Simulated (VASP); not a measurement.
All values below come from PBE GGA, VASP's PBE PAW potentials (set 64) (plane waves; VASP 6.6.1).

Input for VASP

### KPOINTS
```
kpoints
0
G
 1 1 1
```

INCAR:
```
ALGO=Fast
EDIFF=1E-5
EDIFFG=-0.03
ENCUT=400
GGA=PE
IBRION=2
ISIF=2
ISMEAR=0
ISYM=0
LASPH=.TRUE.
LCHARG=.FALSE.
LMAXMIX=6
LREAL=Auto
LWAVE=.FALSE.
NELM=100
NELMIN=4
NSW=60
PREC=Normal
SIGMA=0.05
SYSTEM=Pt31S64
```

POSCAR:
```
Pt31S64
1
   14.3010088352     0.0000000000     0.0000000000
   -7.1505044176    12.3850369864     0.0000000000
    0.0000000000     0.0000000000    12.7635953008
Pt S
31 64
Direct
  0.0000000000   0.0000000000   0.0000000000
  0.0000000000   0.0000000000   0.5000000000
  0.0000000000   0.2500000000   0.0000000000
  0.0000000000   0.2500000000   0.5000000000
  0.0000000000   0.5000000000   0.0000000000
  0.0000000000   0.5000000000   0.5000000000
  0.0000000000   0.7500000000   0.0000000000
  0.0000000000   0.7500000000   0.5000000000
  0.2500000000   0.0000000000   0.0000000000
  0.2500000000   0.0000000000   0.5000000000
  0.2500000000   0.2500000000   0.0000000000
  0.2500000000   0.2500000000   0.5000000000
  0.2500000000   0.5000000000   0.0000000000
  0.2500000000   0.5000000000   0.5000000000
  0.2500000000   0.7500000000   0.0000000000
  0.2500000000   0.7500000000   0.5000000000
  0.5000000000   0.0000000000   0.0000000000
  0.5000000000   0.0000000000   0.5000000000
  0.5000000000   0.2500000000   0.0000000000
  0.5000000000   0.2500000000   0.5000000000
  0.5000000000   0.5000000000   0.0000000000
  0.5000000000   0.7500000000   0.0000000000
  0.5000000000   0.7500000000   0.5000000000
  0.7500000000   0.0000000000   0.0000000000
  0.7500000000   0.0000000000   0.5000000000
  0.7500000000   0.2500000000   0.0000000000
  0.7500000000   0.2500000000   0.5000000000
  0.7500000000   0.5000000000   0.0000000000
  0.7500000000   0.5000000000   0.5000000000
  0.7500000000   0.7500000000   0.0000000000
  0.7500000000   0.7500000000   0.5000000000
  0.1666670000   0.0833330000   0.3898300000
  0.0833330000   0.1666670000   0.1101700000
  0.1666670000   0.0833330000   0.8898300000
  0.0833330000   0.1666670000   0.6101700000
  0.1666670000   0.3333330000   0.3898300000
  0.0833330000   0.4166670000   0.1101700000
  0.1666670000   0.3333330000   0.8898300000
  0.0833330000   0.4166670000   0.6101700000
  0.1666670000   0.5833330000   0.3898300000
  0.0833330000   0.6666670000   0.1101700000
  0.1666670000   0.5833330000   0.8898300000
  0.0833330000   0.6666670000   0.6101700000
  0.1666670000   0.8333330000   0.3898300000
  0.0833330000   0.9166670000   0.1101700000
  0.1666670000   0.8333330000   0.8898300000
  0.0833330000   0.9166670000   0.6101700000
  0.4166670000   0.0833330000   0.3898300000
  0.3333330000   0.1666670000   0.1101700000
  0.4166670000   0.0833330000   0.8898300000
  0.3333330000   0.1666670000   0.6101700000
  0.4186070000   0.3316270000   0.3931210000
  0.3333330000   0.4166670000   0.1101700000
  0.4166670000   0.3333330000   0.8898300000
  0.3308500000   0.4156830000   0.6133190000
  0.4117250000   0.5801550000   0.3929500000
  0.3333330000   0.6666670000   0.1101700000
  0.4166670000   0.5833330000   0.8898300000
  0.3333330000   0.6666670000   0.6101700000
  0.4166670000   0.8333330000   0.3898300000
  0.3333330000   0.9166670000   0.1101700000
  0.4166670000   0.8333330000   0.8898300000
  0.3333330000   0.9166670000   0.6101700000
  0.6666670000   0.0833330000   0.3898300000
  0.5833330000   0.1666670000   0.1101700000
  0.6666670000   0.0833330000   0.8898300000
  0.5833330000   0.1666670000   0.6101700000
  0.6666670000   0.3333330000   0.3898300000
  0.5833330000   0.4166670000   0.1101700000
  0.6666670000   0.3333330000   0.8898300000
  0.5806040000   0.4169070000   0.6069660000
  0.6622530000   0.5811110000   0.3854500000
  0.5833330000   0.6666670000   0.1101700000
  0.6666670000   0.5833330000   0.8898300000
  0.5843070000   0.6675550000   0.6113370000
  0.6666670000   0.8333330000   0.3898300000
  0.5833330000   0.9166670000   0.1101700000
  0.6666670000   0.8333330000   0.8898300000
  0.5833330000   0.9166670000   0.6101700000
  0.9166670000   0.0833330000   0.3898300000
  0.8333330000   0.1666670000   0.1101700000
  0.9166670000   0.0833330000   0.8898300000
  0.8333330000   0.1666670000   0.6101700000
  0.9166670000   0.3333330000   0.3898300000
  0.8333330000   0.4166670000   0.1101700000
  0.9166670000   0.3333330000   0.8898300000
  0.8333330000   0.4166670000   0.6101700000
  0.9166670000   0.5833330000   0.3898300000
  0.8333330000   0.6666670000   0.1101700000
  0.9166670000   0.5833330000   0.8898300000
  0.8333330000   0.6666670000   0.6101700000
  0.9166670000   0.8333330000   0.3898300000
  0.8333330000   0.9166670000   0.1101700000
  0.9166670000   0.8333330000   0.8898300000
  0.8333330000   0.9166670000   0.6101700000
```

POTCAR, in this order: Pt S (PBE.64 set). Program: vasp_gam.

The supercell is sampled at Γ alone, which is coarse: total energies, pressure and levels can be off, energies of defects by several tenths of an eV.

Q: Estimate the energy per atom (σ→0).

A: 
energy per atom (σ→0): -5.083 eV/atom

### OSZICAR
```
...
       N       E                     dE             d eps       ncg     rms          rms(c)
DAV:   1    -0.482879013659E+03    0.27879E-03   -0.23743E-01   832   0.528E-01    0.241E-01
RMM:   2    -0.482879591441E+03   -0.57778E-03   -0.56761E-03   832   0.110E-01    0.103E-01
RMM:   3    -0.482879866180E+03   -0.27474E-03   -0.13232E-03   837   0.497E-02    0.161E-01
RMM:   4    -0.482879624064E+03    0.24212E-03   -0.30869E-04   754   0.234E-02    0.627E-02
RMM:   5    -0.482879613743E+03    0.10321E-04   -0.75386E-05   689   0.118E-02    0.336E-02
RMM:   6    -0.482879620328E+03   -0.65842E-05   -0.54797E-05   664   0.874E-03
  21 F= -.48287962E+03 E0= -.48287962E+03  d E =-.329613E-03
```

The cell is a supercell with a defect, built from a database entry that may be metastable or hypothetical: vac_Pt. The run is not spin-polarised, so no state with unpaired spins was tried.
